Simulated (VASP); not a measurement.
Output of a VASP run:

### OUTCAR
```
 ion  position               nearest neighbor table
   1  0.000  0.000  0.000-  23 2.55  24 2.55  17 2.55  18 2.55  47 2.55  48 2.55   6 3.32  16 3.32
                             2 3.32   4 3.32  13 3.32   5 3.32
   2  0.000  0.250  0.000-  17 2.55  18 2.55  19 2.55  20 2.55  41 2.55  42 2.55   7 3.32  13 3.32
                             1 3.32   3 3.32   6 3.32  14 3.32
   3  0.000  0.500  0.000-  19 2.55  20 2.55  21 2.55  22 2.55  43 2.55  44 2.55   8 3.32  14 3.32
                             2 3.32   4 3.32   7 3.32  15 3.32
   4  0.000  0.750  0.000-  21 2.55  22 2.55  23 2.55  24 2.55  45 2.55  46 2.55   5 3.32  15 3.32
                             1 3.32   3 3.32   8 3.32  16 3.32
   5  0.250  0.000  0.000-  31 2.55  32 2.55  25 2.55  26 2.55  23 2.55  24 2.55   4 3.32  10 3.32
                             8 3.32   6 3.32   9 3.32   1 3.32
   6  0.250  0.250  0.000-  25 2.55  26 2.55  27 2.55  28 2.55  17 2.55  18 2.55   1 3.32  11 3.32
                             7 3.32   5 3.32  10 3.32   2 3.32
   7  0.250  0.500  0.000-  27 2.55  28 2.55  29 2.55  30 2.55  19 2.55  20 2.55   2 3.32  12 3.32
                             8 3.32   6 3.32  11 3.32   3 3.32
   8  0.250  0.750  0.000-  29 2.55  30 2.55  31 2.55  32 2.55  21 2.55  22 2.55   3 3.32   9 3.32
                             7 3.32   5 3.32   4 3.32  12 3.32
   9  0.500  0.000  0.000-  39 2.55  40 2.55  33 2.55  34 2.55  31 2.55  32 2.55   8 3.32  14 3.32
                            12 3.32  10 3.32  13 3.32   5 3.32
  10  0.500  0.250  0.000-  33 2.55  34 2.55  35 2.55  36 2.55  25 2.55  26 2.55   5 3.32  15 3.32
                            11 3.32   9 3.32  14 3.32   6 3.32
  11  0.500  0.500  0.000-  35 2.55  36 2.55  37 2.55  38 2.55  27 2.55  28 2.55   6 3.32  16 3.32
                            12 3.32  10 3.32  15 3.32   7 3.32
  12  0.500  0.750  0.000-  37 2.55  38 2.55  39 2.55  40 2.55  29 2.55  30 2.55   7 3.32  13 3.32
                            11 3.32   9 3.32   8 3.32  16 3.32
  13  0.750  0.000  0.000-  47 2.55  48 2.55  41 2.55  42 2.55  39 2.55  40 2.55   2 3.32  12 3.32
                            14 3.32  16 3.32   9 3.32   1 3.32
  14  0.750  0.250  0.000-  41 2.55  42 2.55  43 2.55  44 2.55  33 2.55  34 2.55   3 3.32   9 3.32
                            13 3.32  15 3.32   2 3.32  10 3.32
  15  0.750  0.500  0.000-  43 2.55  44 2.55  45 2.55  46 2.55  35 2.55  36 2.55   4 3.32  10 3.32
                            14 3.32  16 3.32   3 3.32  11 3.32
  16  0.750  0.750  0.000-  45 2.55  46 2.55  47 2.55  48 2.55  37 2.55  38 2.55   1 3.32  11 3.32
                            13 3.32  15 3.32   4 3.32  12 3.32
  17  0.083  0.167  0.100-   2 2.55   1 2.55   6 2.55
  18  0.083  0.167  0.900-   2 2.55   1 2.55   6 2.55
  19  0.083  0.417  0.100-   3 2.55   2 2.55   7 2.55
  20  0.083  0.417  0.900-   3 2.55   2 2.55   7 2.55
  21  0.083  0.667  0.100-   4 2.55   3 2.55   8 2.55
  22  0.083  0.667  0.900-   4 2.55   3 2.55   8 2.55
  23  0.083  0.917  0.100-   1 2.55   4 2.55   5 2.55
  24  0.083  0.917  0.900-   1 2.55   4 2.55   5 2.55
  25  0.333  0.167  0.100-   6 2.55   5 2.55  10 2.55
  26  0.333  0.167  0.900-   6 2.55   5 2.55  10 2.55
  27  0.333  0.417  0.100-   7 2.55   6 2.55  11 2.55
  28  0.333  0.417  0.900-   7 2.55   6 2.55  11 2.55
  29  0.333  0.667  0.100-   8 2.55   7 2.55  12 2.55
  30  0.333  0.667  0.900-   8 2.55   7 2.55  12 2.55
  31  0.333  0.917  0.100-   5 2.55   8 2.55   9 2.55
  32  0.333  0.917  0.900-   5 2.55   8 2.55   9 2.55
  33  0.583  0.167  0.100-  10 2.55   9 2.55  14 2.55
  34  0.583  0.167  0.900-  10 2.55   9 2.55  14 2.55
  35  0.583  0.417  0.100-  11 2.55  10 2.55  15 2.55
  36  0.583  0.417  0.900-  11 2.55  10 2.55  15 2.55
  37  0.583  0.667  0.100-  12 2.55  11 2.55  16 2.55
  38  0.583  0.667  0.900-  12 2.55  11 2.55  16 2.55
  39  0.583  0.917  0.100-   9 2.55  12 2.55  13 2.55
  40  0.583  0.917  0.900-   9 2.55  12 2.55  13 2.55
  41  0.833  0.167  0.100-  14 2.55  13 2.55   2 2.55
  42  0.833  0.167  0.900-  14 2.55  13 2.55   2 2.55
  43  0.833  0.417  0.100-  15 2.55  14 2.55   3 2.55
  44  0.833  0.417  0.900-  15 2.55  14 2.55   3 2.55
  45  0.833  0.667  0.100-  16 2.55  15 2.55   4 2.55
  46  0.833  0.667  0.900-  16 2.55  15 2.55   4 2.55
  47  0.833  0.917  0.100-  13 2.55  16 2.55   1 2.55
  48  0.833  0.917  0.900-  13 2.55  16 2.55   1 2.55
  LATTYP: Found a hexagonal cell.
 ALAT       =    13.2889207511
 C/A-ratio  =     1.2617864796
 Subroutine PRICEL returns following result:
  LATTYP: Found a hexagonal cell.
 ALAT       =     3.3222301878
 C/A-ratio  =     5.0471459184
 Subroutine GETGRP returns: Found 12 space group operations
The static configuration has the point symmetry D_3h.
The dynamic configuration has the point symmetry D_3h.
 Subroutine INISYM returns: Found 12 space group operations
 Subroutine IBZKPT returns following result:
 Found      1 irreducible k-points:

 Following reciprocal coordinates:
...
```

**OSZICAR**
```
       N       E                     dE             d eps       ncg     rms          rms(c)
DAV:   1    -0.346772690408E+03   -0.34677E+03   -0.14253E-04   536   0.204E-02    0.213E-02
RMM:   2    -0.346772670584E+03    0.19823E-04   -0.12429E-04   629   0.135E-02    0.967E-03
RMM:   3    -0.346772670003E+03    0.58187E-06   -0.10969E-05   526   0.531E-03    0.414E-03
RMM:   4    -0.346772670285E+03   -0.28234E-06   -0.28774E-06   433   0.237E-03
   1 F= -.34677267E+03 E0= -.34677267E+03  d E =-.479066E-35
```

**OUTCAR**
```
------------------------ aborting loop because EDIFF is reached ----------------------------------------
  FORCE on cell =-STRESS in cart. coord.  units (eV):
  Direction    XX          YY          ZZ          XY          YZ          ZX
  --------------------------------------------------------------------------------------
  Total       -0.3892863     -0.3892862     -0.3060094      0.0000000      0.0000000      0.0000000
  in kB       -0.2432171     -0.2432170     -0.1911876      0.0000000      0.0000000      0.0000000
  external PRESSURE =      -0.2258739 kB  Pullay stress =       0.0000000 kB
  volume of cell :     2564.40
      direct lattice vectors                 reciprocal lattice vectors
    13.288920751  0.000000000  0.000000000     0.075250656  0.043445991  0.000000000
    -6.644460376 11.508541641  0.000000000     0.000000000  0.086891983  0.000000000
     0.000000000  0.000000000 16.767780532     0.000000000  0.000000000  0.059638185
 POSITION                                       TOTAL-FORCE (eV/Angst)
 -----------------------------------------------------------------------------------
      0.00000      0.00000      0.00000        -0.000000     -0.000000     -0.000000
     -1.66112      2.87714      0.00000        -0.000000     -0.000000     -0.000000
     -3.32223      5.75427      0.00000        -0.000000      0.000000     -0.000000
     -4.98335      8.63141      0.00000        -0.000000     -0.000000      0.000000
      3.32223      0.00000      0.00000        -0.000000     -0.000000     -0.000000
      1.66112      2.87714      0.00000         0.000000     -0.000000      0.000000
     -0.00000      5.75427      0.00000         0.000000     -0.000000      0.000000
     -1.66112      8.63141      0.00000        -0.000000     -0.000000      0.000000
      6.64446      0.00000      0.00000        -0.000000     -0.000000     -0.000000
      4.98335      2.87714      0.00000        -0.000000     -0.000000      0.000000
      3.32223      5.75427      0.00000        -0.000000      0.000000      0.000000
      1.66112      8.63141      0.00000        -0.000000     -0.000000      0.000000
      9.96669      0.00000      0.00000        -0.000000     -0.000000     -0.000000
      8.30558      2.87714      0.00000        -0.000000     -0.000000      0.000000
      6.64446      5.75427      0.00000        -0.000000      0.000000      0.000000
      4.98335      8.63141      0.00000        -0.000000     -0.000000      0.000000
     -0.00001      1.91809      1.67732        -0.000000      0.000000      0.009254
     -0.00001      1.91809     15.09046        -0.000000      0.000000     -0.009254
     -1.66112      4.79523      1.67732         0.000000      0.000000      0.009254
     -1.66112      4.79523     15.09046         0.000000      0.000000     -0.009254
     -3.32224      7.67236      1.67732         0.000000      0.000000      0.009254
     -3.32224      7.67236     15.09046         0.000000      0.000000     -0.009254
     -4.98335     10.54950      1.67732         0.000000     -0.000000      0.009254
     -4.98335     10.54950     15.09046         0.000000     -0.000000     -0.009254
      3.32222      1.91809      1.67732        -0.000000      0.000000      0.009254
      3.32222      1.91809     15.09046        -0.000000      0.000000     -0.009254
      1.66111      4.79523      1.67732         0.000000     -0.000000      0.009254
      1.66111      4.79523     15.09046         0.000000     -0.000000     -0.009254
     -0.00001      7.67236      1.67732         0.000000      0.000000      0.009254
     -0.00001      7.67236     15.09046         0.000000      0.000000     -0.009254
     -1.66112     10.54950      1.67732         0.000000      0.000000      0.009254
     -1.66112     10.54950     15.09046         0.000000     -0.000000     -0.009254
      6.64445      1.91809      1.67732        -0.000000      0.000000      0.009254
      6.64445      1.91809     15.09046        -0.000000      0.000000     -0.009254
      4.98334      4.79523      1.67732         0.000000      0.000000      0.009254
      4.98334      4.79523     15.09046        -0.000000     -0.000000     -0.009254
      3.32222      7.67236      1.67732         0.000000     -0.000000      0.009254
      3.32222      7.67236     15.09046         0.000000     -0.000000     -0.009254
      1.66111     10.54950      1.67732        -0.000000     -0.000000      0.009254
      1.66111     10.54950     15.09046         0.000000     -0.000000     -0.009254
      9.96668      1.91809      1.67732        -0.000000     -0.000000      0.009254
      9.96668      1.91809     15.09046        -0.000000      0.000000     -0.009254
      8.30557      4.79523      1.67732         0.000000     -0.000000      0.009254
      8.30557      4.79523     15.09046         0.000000     -0.000000     -0.009254
      6.64445      7.67236      1.67732         0.000000      0.000000      0.009254
      6.64445      7.67236     15.09046         0.000000      0.000000     -0.009254
      4.98334     10.54950      1.67732        -0.000000      0.000000      0.009254
      4.98334     10.54950     15.09046        -0.000000      0.000000     -0.009254
 -----------------------------------------------------------------------------------
    total drift:                                0.069489     -0.040188     -0.000000
  FREE ENERGIE OF THE ION-ELECTRON SYSTEM (eV)
  ---------------------------------------------------
  free  energy   TOTEN  =      -346.7726702849 eV

  energy  without entropy=     -346.7726702849  energy(sigma->0) =     -346.77267028

...
```
(Selected blocks of OUTCAR.)

### POSCAR
```
W16Se32
1
   13.2889207511     0.0000000000     0.0000000000
   -6.6444603756    11.5085416412     0.0000000000
    0.0000000000     0.0000000000    16.7677805322
W Se
16 32
Direct
  0.0000000000   1.0000000000   0.0000000000
  0.0000000000   0.2500000000   0.0000000000
  0.0000000000   0.5000000000   0.0000000000
  0.0000000000   0.7500000000   0.0000000000
  0.2500000000   0.0000000000   0.0000000000
  0.2500000000   0.2500000000   0.0000000000
  0.2500000000   0.5000000000   0.0000000000
  0.2500000000   0.7500000000   0.0000000000
  0.5000000000   0.0000000000   0.0000000000
  0.5000000000   0.2500000000   0.0000000000
  0.5000000000   0.5000000000   0.0000000000
  0.5000000000   0.7500000000   0.0000000000
  0.7500000000   1.0000000000   0.0000000000
  0.7500000000   0.2500000000   0.0000000000
  0.7500000000   0.5000000000   0.0000000000
  0.7500000000   0.7500000000   0.0000000000
  0.0833330000   0.1666670000   0.1000325962
  0.0833330000   0.1666670000   0.8999674038
  0.0833330000   0.4166670000   0.1000325962
  0.0833330000   0.4166670000   0.8999674038
  0.0833330000   0.6666670000   0.1000325962
  0.0833330000   0.6666670000   0.8999674038
  0.0833330000   0.9166670000   0.1000325962
  0.0833330000   0.9166670000   0.8999674038
  0.3333330000   0.1666670000   0.1000325962
  0.3333330000   0.1666670000   0.8999674038
  0.3333330000   0.4166670000   0.1000325962
  0.3333330000   0.4166670000   0.8999674038
  0.3333330000   0.6666670000   0.1000325962
  0.3333330000   0.6666670000   0.8999674038
  0.3333330000   0.9166670000   0.1000325962
  0.3333330000   0.9166670000   0.8999674038
  0.5833330000   0.1666670000   0.1000325962
  0.5833330000   0.1666670000   0.8999674038
  0.5833330000   0.4166670000   0.1000325962
  0.5833330000   0.4166670000   0.8999674038
  0.5833330000   0.6666670000   0.1000325962
  0.5833330000   0.6666670000   0.8999674038
  0.5833330000   0.9166670000   0.1000325962
  0.5833330000   0.9166670000   0.8999674038
  0.8333330000   0.1666670000   0.1000325962
  0.8333330000   0.1666670000   0.8999674038
  0.8333330000   0.4166670000   0.1000325962
  0.8333330000   0.4166670000   0.8999674038
  0.8333330000   0.6666670000   0.1000325962
  0.8333330000   0.6666670000   0.8999674038
  0.8333330000   0.9166670000   0.1000325962
  0.8333330000   0.9166670000   0.8999674038
```

Problem. Write an INCAR and KPOINTS that could have produced this output.

Solution. This is not unique; one that fits is the input of the run itself, PBE GGA, plane waves, VASP's PBE PAW potentials (set 64).

### INCAR
```
ALGO  =  Fast
EDIFF  =  1E-6
ENCUT  =  400
GGA  =  PE
ISMEAR  =  0
LASPH  =  .TRUE.
LCHARG  =  .FALSE.
LMAXMIX  =  6
LORBIT  =  11
LREAL  =  Auto
LVHAR  =  .TRUE.
LWAVE  =  .FALSE.
NELM  =  100
NELMIN  =  4
PREC  =  Normal
SIGMA  =  0.05
SYMPREC  =  1E-4
SYSTEM  =  W16Se32
```

KPOINTS:
```
Automatic mesh
0
Gamma
1 1 1
0 0 0
```

POTCAR, in this order: W_sv Se (PBE.64 set). Program: vasp_gam. Read from the step before: WAVECAR.

The supercell is sampled at Γ alone, which is coarse: total energies, pressure and levels can be off, energies of defects by several tenths of an eV.

The cell is a supercell, built from a database entry that may be metastable or hypothetical.
